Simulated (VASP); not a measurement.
Here is a VASP 6.6.1 calculation.

File INCAR:

```
ALGO     = Normal         # electronic algorithm
EDIFF    = 1E-7           # SCF threshold, eV
EDIFFG   = -0.005         # ionic threshold
ENCUT    = 600            # plane-wave cutoff, eV
GGA      = CA             # functional
IBRION   = 2              # ionic algorithm
ISIF     = 3              # what is computed and relaxed
ISMEAR   = -1             # smearing method
LASPH    = T              # aspherical terms in the spheres
LCHARG   = F              # write CHGCAR
LREAL    = F              # projectors in reciprocal space
LWAVE    = F              # write WAVECAR
NELM     = 60             # most SCF steps
NSW      = 32             # ionic steps
PREC     = Accurate       # precision mode
PSTRESS  = 35.0         
SIGMA    = 0.08           # smearing width, eV
```

File KPOINTS:

```
k-points
0
Gamma
  7 7 9
```

File POSCAR:

```
La
1.0
    5.5572383487      0.0000000000      0.0000000000
   -2.7786191743      4.8127095849      0.0000000000
    0.0000000000      0.0000000000      3.2942739373
La
3
Direct
    0.0000000000      0.0000000000      0.0000000000
    0.3333333333      0.6666666667      0.5000000000
    0.6666666667      0.3333333333      0.5000000000
```

Potentials or basis: VASP PAW LDA potentials, release 64 (La).

Run with:

```bash
$ cat potpaw_LDA.64/La/POTCAR > POTCAR
$ mpirun -np 1 vasp_std > vasp.out
```

(1) What does it give for the relaxed cell?

(2) Predict the band gap on the k mesh.

(3) What does it give for the relaxed volume?

(4) What does it give for the space group after relaxing (to 0.1 Å)?

Answers

(1) a = 5.552 Å, b = 5.552 Å, c = 3.291 Å, α = 90.00°, β = 90.00°, γ = 120.00°.

(2) zero (an odd number of electrons rules out a gap without spin polarisation).

(3) 29.28 Å³/atom.

(4) P6/mmm (No. 191).

Caveat: the cell is relaxed towards a set pressure, so the run minimises the enthalpy, not the energy; the highest band is partly filled, so the run has too few bands; spin-orbit coupling is left out, which moves the levels of the heavy elements.

Cost: the LDA cell relaxation behind this (3 atoms in its input) took 2.4 min of wall time on one MPI rank of Intel Xeon Platinum 8259CL (Skylake/Cascade Lake). The host was shared with other jobs.
